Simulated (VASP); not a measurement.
Method: PBEsol GGA, VASP's PBE PAW potentials (set 64) (plane waves; VASP).

Gaps are without spin-orbit coupling.

```
Property                                              Result
---------------------------------------------  -------------
volume per atom                                18.23 Å³/atom
band gap (over mesh and band path)                   7.04 eV
smallest direct gap (over mesh and band path)        7.06 eV
```

**Question.** Which relaxed crystal gives these values?
A. PbO, P4/nmm (129)
B. CsCaF3, Pm-3m (221)
C. Cd4TeSe3, Pmm2 (25)
D. Mg3ZnO4, Cmmm (65)

**Answer.** B, CsCaF3, Pm-3m (221)
